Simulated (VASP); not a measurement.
# In2O3: GW quasiparticle gap, part 2 of 3

How does the gap of In2O3 change from the starting functional to GW? The cell has space group R-3c. The start is a cell from a database of measured crystal structures.

VASP 6.6.1, plane waves and PAW; the level of theory is named at each step.

So far, gap on the k-mesh (eV): step 2 (empty bands) 1.21.

## (3) G0W0, ENCUTGW 80, bands in the sums 208

This step: G0W0 on LDA; plane waves and PAW (In_d_GW, O_GW) (VASP 6.6.1).

One pass of GW corrects the levels to first order, with G and W from the starting orbitals.

File INCAR:

```
SYSTEM = In2O3
PREC = Accurate
ENCUT = 440
ISMEAR = 0
SIGMA = 0.01
LREAL = .FALSE.
GGA = CA
NBANDS = 208
ALGO = EVGW0
NELMGW = 1
ENCUTGW = 80
NOMEGA = 48
PRECFOCK = Fast
NBANDSGW = 56
LWAVE = .FALSE.
LCHARG = .FALSE.
```

File POSCAR:

```
In2O3
1.0
    2.7435000000      1.5839604635      4.8366666667
   -2.7435000000      1.5839604635      4.8366666667
    0.0000000000     -3.1679209270      4.8366666667
In O
4 6
Direct
    0.3573100000      0.3573100000      0.3573100000
    0.1426900000      0.1426900000      0.1426900000
    0.6426900000      0.6426900000      0.6426900000
    0.8573100000      0.8573100000      0.8573100000
    0.5480000000      0.9520000000      0.2500000000
    0.2500000000      0.5480000000      0.9520000000
    0.9520000000      0.2500000000      0.5480000000
    0.4520000000      0.0480000000      0.7500000000
    0.7500000000      0.4520000000      0.0480000000
    0.0480000000      0.7500000000      0.4520000000
```

File KPOINTS:

```
Automatic mesh
0
Gamma
4 4 4
0 0 0
```

Potentials, in the order of the species: In_d_GW and O_GW (LDA family, release 64).

Command:

```bash
$ mpirun -np 8 vasp_std
```

The program printed:

```text
[banner, memory and clock lines left out]
running    8 mpi-ranks, on    1 nodes
 distrk:  each k-point on    8 cores,    1 groups
 distr:  one band on    1 cores,    8 groups

 POSCAR found type information on POSCAR InO
 POSCAR found :  2 types and      10 ions
 [... a notice as in an earlier step ...]

|                                                                             |
|           W    W    AA    RRRRR   N    N  II  N    N   GGGG   !!!           |
|           W    W   A  A   R    R  NN   N  II  NN   N  G    G  !!!           |
|           W    W  A    A  R    R  N N  N  II  N N  N  G       !!!           |
|           W WW W  AAAAAA  RRRRR   N  N N  II  N  N N  G  GGG   !            |
|           WW  WW  A    A  R   R   N   NN  II  N   NN  G    G                |
|           W    W  A    A  R    R  N    N  II  N    N   GGGG   !!!           |
|                                                                             |
|     The default for ENCUTGWSOFT is different in this version of VASP.       |
|     please manually set ENCUTGWSOFT =80 in the INCAR file.                  |
|                                                                             |

 LDA part: xc-table for (Slater(with rela. corr.)+CA(PZ))
 , standard interpolation
 found WAVECAR, reading the header
 POSCAR, INCAR and KPOINTS ok, starting setup
 FFT: planning ... GRIDC
 FFT: planning ... GRID_SOFT
 FFT: planning ... GRID
 reading WAVECAR
 the WAVECAR file was read successfully
 initial charge from wavefunction
 available memory per node:     61.15 GB, setting MAXMEM to     62621

 The Fermi energy was updated, please check that it is located mid-gap
 values below the HOMO (VB) or above the LUMO (CB) will cause erroneous energies
 E-fermi :   4.1631

 calculate exact exchange contribution
 the WAVEDER file was read successfully
energies w=
    0.000    0.000    0.512    0.000    1.021    0.000    1.527    0.000
    2.026    0.000    2.519    0.000    3.003    0.000    3.478    0.000
    3.945    0.000    4.403    0.000    4.853    0.000    5.295    0.000
    5.731    0.000    6.162    0.000    6.589    0.000    7.014    0.000
    7.439    0.000    7.864    0.000    8.293    0.000    8.726    0.000
    9.167    0.000    9.617    0.000   10.080    0.000   10.558    0.000
   11.055    0.000   11.575    0.000   12.121    0.000   12.701    0.000
   13.320    0.000   13.985    0.000   14.705    0.000   15.493    0.000
   16.361    0.000   17.329    0.000   18.418    0.000   19.658    0.000
   21.089    0.000   22.764    0.000   24.756    0.000   27.173    0.000
   30.169    0.000   33.988    0.000   39.021    0.000   45.953    0.000
   56.093    0.000   72.295    0.000  102.192    0.000  175.438    0.000
 responsefunction array rank=     208
 LDA part: xc-table for (Slater(with rela. corr.)+CA(PZ))
 , standard interpolation

 min. memory requirement per mpi rank    335.0 MB, per node   2680.0 MB

 allocating   6 responsefunctions rank=   208
 shmem allocating  48 responsefunctions rank=   208
 response function shared by NCSHMEM nodes    1
 Doing            6  frequencies on each core in blocks of           48
NQ=   1    0.0000    0.0000    0.0000,
|.........|.........|.........|.........|.........|.........|.........|.........
 performed       1226000 updates of chi_q(r,r)
 total number of BLAS operations        388.56 Gflops
NQ=   2    0.2500   -0.0000   -0.0000,
|.........|.........|.........|.........|.........|.........|.........|.........
 performed       3500000 updates of chi_q(r,r)
 total number of BLAS operations       1138.51 Gflops
NQ=   3    0.5000   -0.0000   -0.0000,
|.........|.........|.........|.........|.........|.........|.........|.........
 performed       5192000 updates of chi_q(r,r)
 total number of BLAS operations       1701.96 Gflops
NQ=   4    0.2500    0.2500   -0.0000,
|.........|.........|.........|.........|.........|.........|.........|.........
 performed       7466000 updates of chi_q(r,r)
 total number of BLAS operations       2466.75 Gflops
NQ=   5    0.5000    0.2500    0.0000,
|.........|.........|.........|.........|.........|.........|.........|.........
 performed       9880000 updates of chi_q(r,r)
 total number of BLAS operations       3286.48 Gflops
NQ=   6   -0.2500    0.2500    0.0000,
|.........|.........|.........|.........|.........|.........|.........|.........
 performed      12154000 updates of chi_q(r,r)
 total number of BLAS operations       4073.82 Gflops
NQ=   7    0.5000    0.5000   -0.0000,
|.........|.........|.........|.........|.........|.........|.........|.........
 performed      13846000 updates of chi_q(r,r)
 total number of BLAS operations       4648.37 Gflops
NQ=   8    0.2500    0.2500    0.2500,
|.........|.........|.........|.........|.........|.........|.........|.........
 performed      15282000 updates of chi_q(r,r)
 total number of BLAS operations       5076.34 Gflops
NQ=   9    0.5000    0.2500    0.2500,
|.........|.........|.........|.........|.........|.........|.........|.........
 performed      17556000 updates of chi_q(r,r)
 total number of BLAS operations       5826.28 Gflops
NQ=  10   -0.2500    0.2500    0.2500,
|.........|.........|.........|.........|.........|.........|.........|.........
 performed      19830000 updates of chi_q(r,r)
 total number of BLAS operations       6598.55 Gflops
NQ=  11    0.5000    0.5000    0.2500,
|.........|.........|.........|.........|.........|.........|.........|.........
 performed      22104000 updates of chi_q(r,r)
 total number of BLAS operations       7326.49 Gflops
NQ=  12   -0.2500    0.5000    0.2500,
|.........|.........|.........|.........|.........|.........|.........|.........
 performed      24378000 updates of chi_q(r,r)
 total number of BLAS operations       8113.84 Gflops
NQ=  13    0.5000    0.5000    0.5000,
|.........|.........|.........|.........|.........|.........|.........|.........
 performed      25604000 updates of chi_q(r,r)
 total number of BLAS operations       8530.22 Gflops
 resolving degeneracies of screened two electron integrals

 calculate QP shifts <psi_nk| G(iteration)W_0 |psi_nk>: iteration 1
 entering main loop
```

The job ended after 12 min (8 MPI ranks of Intel Xeon Platinum 8488C (Sapphire Rapids), shared host; peak memory 2.8 GiB).

Parts of OUTCAR (step 3):

```text
 Found     13 irreducible k-points:

   k-points           NKPTS =     13   k-points in BZ     NKDIM =     64   number of bands    NBANDS=    208

   NELECT =      88.0000    total number of electrons

 E-fermi :   4.1631

 QP shifts <psi_nk| G(iteration)W_0 |psi_nk>: iteration 1
 for sc-GW calculations column KS-energies equals QP-energies in previous step
 and V_xc(KS)=  KS-energies - (<T + V_ion + V_H > + <T+V_H+V_ion>^1  + <V_x>^1)
 k-point   1 :       0.0000    0.0000    0.0000
  band No.  KS-energies  QP-energies   sigma(KS)   V_xc(KS)     V^pw_x(r,r')   Z            occupation Imag(sigma)
    ...
     41       3.2858       3.1063     -19.7405     -19.4972     -24.5271       0.7380       2.0000       0.1080
     42       3.2858       3.1063     -19.7405     -19.4972     -24.5271       0.7380       2.0000       0.1080
     43       3.5158       3.3534     -20.1006     -19.8832     -24.7096       0.7472       2.0000       0.1020
     44       3.5158       3.3534     -20.1006     -19.8832     -24.7096       0.7472       2.0000       0.1020
     45       4.7673       5.6640     -12.7246     -13.8239      -9.7849       0.8157       0.0000      -0.0343
     46       8.9762      10.2658     -11.0472     -12.6429      -7.1621       0.8082       0.0000      -0.0648
     47       9.6659      11.3952     -13.6014     -15.7983      -9.8403       0.7872       0.0000      -0.0569
     48      10.7349      12.3961     -13.5532     -15.7193      -9.5732       0.7669       0.0000      -0.0935
    ...

 k-point   2 :       0.2500   -0.0000   -0.0000
  band No.  KS-energies  QP-energies   sigma(KS)   V_xc(KS)     V^pw_x(r,r')   Z            occupation Imag(sigma)
    ...
     41       3.1490       2.9323     -19.6762     -19.3830     -24.4519       0.7389       2.0000       0.1096
     42       3.1570       2.9692     -19.6738     -19.4215     -24.2527       0.7447       2.0000       0.1060
     43       3.3899       3.1923     -19.8121     -19.5438     -24.6782       0.7367       2.0000       0.1082
     44       3.5589       3.3727     -19.9777     -19.7259     -24.8304       0.7394       2.0000       0.1056
     45       6.3541       7.4580     -14.4912     -15.8772     -12.0507       0.7965       0.0000      -0.0371
     46       9.4059      11.0358     -13.2096     -15.2643      -9.4703       0.7933       0.0000      -0.0564
     47       9.5079      11.0141     -12.7655     -14.6733      -8.9827       0.7895       0.0000      -0.0702
     48      10.1372      11.7173     -13.4173     -15.4573      -9.5899       0.7746       0.0000      -0.0816
    ...

 k-point   3 :       0.5000   -0.0000   -0.0000
  band No.  KS-energies  QP-energies   sigma(KS)   V_xc(KS)     V^pw_x(r,r')   Z            occupation Imag(sigma)
    ...
     41       2.7857       2.5899     -19.3715     -19.1065     -24.0470       0.7389       2.0000       0.1142
     42       2.7857       2.5899     -19.3715     -19.1065     -24.0470       0.7389       2.0000       0.1142
     43       3.5004       3.3096     -19.9094     -19.6514     -24.7425       0.7392       2.0000       0.1062
     44       3.5004       3.3096     -19.9094     -19.6514     -24.7425       0.7392       2.0000       0.1062
     45       8.4415       9.8723     -14.5164     -16.3375     -11.3407       0.7857       0.0000      -0.0628
     46       8.4415       9.8723     -14.5164     -16.3375     -11.3407       0.7857       0.0000      -0.0628
     47       9.3071      10.8229     -12.6296     -14.5323      -8.8434       0.7967       0.0000      -0.0609
     48       9.3071      10.8229     -12.6296     -14.5323      -8.8434       0.7967       0.0000      -0.0609
    ...

[... 8 parts as in an earlier step ...]

[... 5 further parts left out ...]
```

Numbers from this step:

* quasiparticle gap on the mesh: 2.291 eV
* smallest direct quasiparticle gap on the mesh: 2.311 eV
* gap of the starting orbitals on the mesh: 1.208 eV

GW takes the gap from 1.208 to 2.291 eV. Spin-orbit coupling is left out. The value holds for 208 bands, ENCUTGW = 80 eV and this mesh, and isn't shown to be converged in them.

## (4) Empty bands

This step: LDA; plane waves and PAW (In_d_GW, O_GW) (VASP 6.6.1).

The empty bands are made again, for the run that follows.

File INCAR:

```
SYSTEM = In2O3
PREC = Accurate
ENCUT = 440
ISMEAR = 0
SIGMA = 0.01
LREAL = .FALSE.
GGA = CA
NBANDS = 336
ALGO = Exact
NELM = 1
LWAVE = .TRUE.
LCHARG = .FALSE.
LOPTICS = .TRUE.
NEDOS = 1000
CSHIFT = 0.1
```

POSCAR is that of step 3.

KPOINTS is that of step 3.

Command:

```bash
$ mpirun -np 8 vasp_std
```

The program printed:

```text
[banner, memory and clock lines left out]
running    8 mpi-ranks, on    1 nodes
[...]
[... a notice as in an earlier step ...]

 LDA part: xc-table for (Slater(with rela. corr.)+CA(PZ))
 , standard interpolation
 found WAVECAR, reading the header
  number of bands has changed, file:    54 present:   336
  trying to continue reading WAVECAR, but it might fail
 POSCAR, INCAR and KPOINTS ok, starting setup
[...]
reading WAVECAR
 random initialization beyond band           54
 the WAVECAR file was read successfully
 initial charge from wavefunction
 entering main loop
       N       E                     dE             d eps       ncg     rms          rms(c)
DIA:   1    -0.638501646706E+02   -0.63850E+02    0.00000E+00     0   0.000E+00
   1 F= -.63850165E+02 E0= -.63850165E+02  d E =-.367366E-19
 writing wavefunctions
 optical routines
 imaginary and real dielectric function
 recalculating local potential from charge density
 direction            1
 direction            2
 direction            3
```

It took 72 s on 8 MPI ranks; peak memory 3.5 GiB.

From OUTCAR (step 4):

```text
  Total       -4.9460866     -4.9460866     -5.2600641     -0.0000000      0.0000000      0.0000000
  in kB      -62.8384684    -62.8384684    -66.8274532     -0.0000000      0.0000000      0.0000000
  external PRESSURE =     -64.1681300 kB  Pullay stress =       0.0000000 kB

 POSITION                                       TOTAL-FORCE (eV/Angst)
 -----------------------------------------------------------------------------------
      0.00000      0.00000      5.18457         0.000000      0.000000     -0.107999
      0.00000      0.00000      2.07043         0.000000     -0.000000      0.107999
      0.00000      0.00000      9.32543         0.000000      0.000000      0.107999
      0.00000      0.00000     12.43957         0.000000      0.000000     -0.107999
     -1.10837      1.58396      8.46417        -0.168493      0.000000     -0.000000
     -0.81756     -1.75186      8.46417         0.084247     -0.145920     -0.000000
      1.92594      0.16790      8.46417         0.084247      0.145920     -0.000000
      1.10837     -1.58396      6.04583         0.168493      0.000000     -0.000000
      0.81756      1.75186      6.04583        -0.084247      0.145920     -0.000000
     -1.92594     -0.16790      6.04583        -0.084247     -0.145920     -0.000000
 -----------------------------------------------------------------------------------
    total drift:                               -0.000000     -0.000000      0.000000

  FREE ENERGIE OF THE ION-ELECTRON SYSTEM (eV)
  ---------------------------------------------------
  free  energy   TOTEN  =       -63.8501646706 eV

  energy  without entropy=      -63.8501646706  energy(sigma->0) =      -63.85016467

[... 1 part as in an earlier step ...]

[... 2 further parts left out ...]
[key lines of the parts left out:]
E-fermi :   3.6199
```

WAVECAR now holds 336 bands for 88 electrons.

## (5) G0W0, ENCUTGW 110, bands in the sums 336

This step: G0W0 on LDA; plane waves and PAW (In_d_GW, O_GW) (VASP 6.6.1).

ENCUTGW rises to 110 eV and the bands with it, to about the number of plane waves under that cutoff.

File INCAR:

```
SYSTEM = In2O3
PREC = Accurate
ENCUT = 440
ISMEAR = 0
SIGMA = 0.01
LREAL = .FALSE.
GGA = CA
NBANDS = 336
ALGO = EVGW0
NELMGW = 1
ENCUTGW = 110
NOMEGA = 48
PRECFOCK = Fast
NBANDSGW = 56
LWAVE = .FALSE.
LCHARG = .FALSE.
```

POSCAR is that of step 4.

KPOINTS is that of step 4.

Command:

```bash
$ mpirun -np 8 vasp_std
```

The program printed:

```text
[banner, memory and clock lines left out]
running    8 mpi-ranks, on    1 nodes
[...]
[... a notice as in an earlier step ...]

|                                                                             |
|           W    W    AA    RRRRR   N    N  II  N    N   GGGG   !!!           |
|           W    W   A  A   R    R  NN   N  II  NN   N  G    G  !!!           |
|           W    W  A    A  R    R  N N  N  II  N N  N  G       !!!           |
|           W WW W  AAAAAA  RRRRR   N  N N  II  N  N N  G  GGG   !            |
|           WW  WW  A    A  R   R   N   NN  II  N   NN  G    G                |
|           W    W  A    A  R    R  N    N  II  N    N   GGGG   !!!           |
|                                                                             |
|     The default for ENCUTGWSOFT is different in this version of VASP.       |
|     please manually set ENCUTGWSOFT =110 in the INCAR file.                 |
|                                                                             |

[...]
total number of BLAS operations      22431.96 Gflops
NQ=   9    0.5000    0.2500    0.2500,
|.........|.........|.........|.........|.........|.........|.........|.........
 performed      29737000 updates of chi_q(r,r)
 total number of BLAS operations      25806.76 Gflops
NQ=  10   -0.2500    0.2500    0.2500,
|.........|.........|.........|.........|.........|.........|.........|.........
 performed      33564000 updates of chi_q(r,r)
 total number of BLAS operations      29201.91 Gflops
NQ=  11    0.5000    0.5000    0.2500,
|.........|.........|.........|.........|.........|.........|.........|.........
 performed      37391000 updates of chi_q(r,r)
 total number of BLAS operations      32658.52 Gflops
NQ=  12   -0.2500    0.5000    0.2500,
|.........|.........|.........|.........|.........|.........|.........|.........
 performed      41218000 updates of chi_q(r,r)
 total number of BLAS operations      36033.31 Gflops
NQ=  13    0.5000    0.5000    0.5000,
|.........|.........|.........|.........|.........|.........|.........|.........
 performed      43351000 updates of chi_q(r,r)
 total number of BLAS operations      37914.84 Gflops
 resolving degeneracies of screened two electron integrals

 calculate QP shifts <psi_nk| G(iteration)W_0 |psi_nk>: iteration 1
 entering main loop
[key lines of the parts left out:]
E-fermi :   4.1631
```

Wall time 27 min (8 MPI ranks); peak memory 3.8 GiB.

From OUTCAR (step 5):

```text
 QP shifts <psi_nk| G(iteration)W_0 |psi_nk>: iteration 1
 for sc-GW calculations column KS-energies equals QP-energies in previous step
 and V_xc(KS)=  KS-energies - (<T + V_ion + V_H > + <T+V_H+V_ion>^1  + <V_x>^1)
 k-point   1 :       0.0000    0.0000    0.0000
  band No.  KS-energies  QP-energies   sigma(KS)   V_xc(KS)     V^pw_x(r,r')   Z            occupation Imag(sigma)
    ...
     41       3.2858       2.9449     -19.9611     -19.4972     -24.5271       0.7350       2.0000       0.1201
     42       3.2858       2.9449     -19.9611     -19.4972     -24.5271       0.7350       2.0000       0.1201
     43       3.5158       3.1822     -20.3319     -19.8832     -24.7096       0.7434       2.0000       0.1252
     44       3.5158       3.1822     -20.3319     -19.8832     -24.7096       0.7434       2.0000       0.1252
     45       4.7673       5.5474     -12.8619     -13.8239      -9.7849       0.8108       0.0000      -0.0006
     46       8.9762      10.0798     -11.2735     -12.6429      -7.1621       0.8060       0.0000      -0.0384
     47       9.6659      11.1329     -13.9270     -15.7983      -9.8403       0.7839       0.0000      -0.0209
     48      10.7349      12.1717     -13.8361     -15.7193      -9.5732       0.7630       0.0000      -0.0663
    ...

[... 1 part as in an earlier step ...]

[... 2 further parts left out ...]
[key lines of the parts left out:]
E-fermi :   4.1631
```

The gap is now 2.329 eV, +38 meV against the GW run before. Spin-orbit coupling is left out.

(Part 2 of 3 ends here.)

[Lines on the potential files, build, host, timing and source positions are cut from VASP's logs without a mark.]

[Logs are printed without paths, hosts, clocks, repeated set-up lines and the standing remarks that a program may print on its own settings, such as how far it seeks lower states.]

[Hosts, paths, dates, database ids (printed as entryN), source tags and the programs' standing remarks are cut or masked in the printed files.]

[Pressures printed for these runs are not shown converged in the cutoff: they can be off by several GPa and have the wrong sign.]

[In band tables of VASP the shares of atoms and orbitals are scaled to a sum of 1 inside the atoms' spheres.]
